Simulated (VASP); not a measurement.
Computed with vdW-DF2, VASP's PBE PAW potentials (set 64) (plane waves; VASP).

VASP input:

**KPOINTS**
```
k-points along high-symmetry lines
15
Line-mode
Reciprocal
  0.000000   0.000000   0.000000 ! GAMMA
  0.500000   0.000000   0.500000 ! X

  0.500000   0.000000   0.500000 ! X
  0.625000   0.250000   0.625000 ! U

  0.375000   0.375000   0.750000 ! K
  0.000000   0.000000   0.000000 ! GAMMA

  0.000000   0.000000   0.000000 ! GAMMA
  0.500000   0.500000   0.500000 ! L

  0.500000   0.500000   0.500000 ! L
  0.500000   0.250000   0.750000 ! W

  0.500000   0.250000   0.750000 ! W
  0.500000   0.000000   0.500000 ! X
```

### POSCAR
```
Ge
1
    0.0000000000     2.9811295796     2.9811295796
    2.9811295796    -0.0000000000     2.9811295796
    2.9811295796     2.9811295796    -0.0000000000
Ge
2
Direct
  0.0000000000   0.0000000000   0.0000000000
  0.2500000000   0.2500000000   0.2500000000
```

### INCAR
```
# general
SYSTEM   = Ge
PREC     = Accurate
ENCUT    = 520
LREAL    = .FALSE.
LASPH    = .TRUE.
ICHARG   = 11

# electronic loop
EDIFF    = 1E-7
NELM     = 100
ALGO     = Normal
LMAXMIX  = 4

# smearing
ISMEAR   = 0
SIGMA    = 0.05

# functional
GGA      = ML
LUSE_VDW = .TRUE.
AGGAC    = 0.0
ZAB_VDW  = -1.8867

# output
LWAVE    = .FALSE.
LCHARG   = .FALSE.
LORBIT   = 11
```

POTCAR, in this order: Ge_d (PBE.64 set). Program: vasp_std. Read from the step before: CHGCAR.

The resulting files:

OSZICAR:
```
       N       E                     dE             d eps       ncg     rms          rms(c)
DAV:   1     0.172222928347E+03    0.17222E+03   -0.15539E+04  3294   0.400E+03
DAV:   2     0.218599220440E+02   -0.15036E+03   -0.14825E+03  3280   0.533E+02
DAV:   3     0.480501538550E+00   -0.21379E+02   -0.21025E+02  3602   0.150E+02
DAV:   4    -0.255237424806E+00   -0.73574E+00   -0.73136E+00  3578   0.311E+01
DAV:   5    -0.270635261508E+00   -0.15398E-01   -0.15385E-01  3664   0.469E+00
DAV:   6    -0.271116399845E+00   -0.48114E-03   -0.48112E-03  3732   0.733E-01
DAV:   7    -0.271137837748E+00   -0.21438E-04   -0.21438E-04  4162   0.144E-01
DAV:   8    -0.271138343840E+00   -0.50609E-06   -0.50619E-06  3714   0.183E-02
DAV:   9    -0.271138371780E+00   -0.27940E-07   -0.28323E-07  2778   0.373E-03
   1 F= -.27113837E+00 E0= -.26945796E+00  d E =-.336083E-02
```

### OUTCAR
```
 val. band max:        3.5681214740   @ k =   0.0536   0.0536   0.1071

 cond. band min:       3.5870166909   @ k =   0.2857   0.2857   0.2857



 k-point     1 :       0.0000    0.0000    0.0000
  band No.  band energies     occupation
      1     -21.0185      2.00000
      2     -21.0185      2.00000
      3     -21.0185      2.00000
      4     -20.9923      2.00000
      5     -20.9923      2.00000
      6     -20.8524      2.00000
      7     -20.8523      2.00000
      8     -20.8523      2.00000
      9     -20.8490      2.00000
     10     -20.8490      2.00000
     11      -8.1312      2.00000
     12       1.8910      2.00000
     13       3.6261      0.18974
     14       3.6261      0.18974
     15       3.6261      0.18941
     16       6.1009      0.00000
     17       6.1009      0.00000
     18       6.1010      0.00000

 k-point     2 :       0.0357    0.0000    0.0357
  band No.  band energies     occupation
      1     -21.0191      2.00000
      2     -21.0189      2.00000
      3     -21.0189      2.00000
      4     -20.9919      2.00000
      5     -20.9909      2.00000
      6     -20.8571      2.00000
      7     -20.8519      2.00000
      8     -20.8519      2.00000
      9     -20.8495      2.00000
     10     -20.8454      2.00000
     11      -8.1136      2.00000
     12       1.7073      2.00000
     13       3.5487      1.61894
     14       3.5488      1.61859
     15       3.8040      0.00000
     16       6.0428      0.00000
     17       6.2005      0.00000
     18       6.2006      0.00000

 k-point     3 :       0.0714    0.0000    0.0714
  band No.  band energies     occupation
      1     -21.0204      2.00000
      2     -21.0199      2.00000
      3     -21.0199      2.00000
      4     -20.9905      2.00000
      5     -20.9869      2.00000
      6     -20.8641      2.00000
      7     -20.8508      2.00000
      8     -20.8505      2.00000
      9     -20.8505      2.00000
     10     -20.8415      2.00000
...
```

The density is held fixed in this step, so its total energy and stress have no physical meaning.

The band edges printed at the top of the OUTCAR part don't enclose a gap. Bands 13 to 15 touch at Γ at 3.6261 eV, above the printed conduction band minimum, and are partly filled there. At this level and volume, without spin–orbit coupling, Ge comes out as a metal with zero gap, whereas real Ge is a semiconductor.

The compound is Ge in the diamond structure. It was relaxed first, which changed the volume by +17 %.
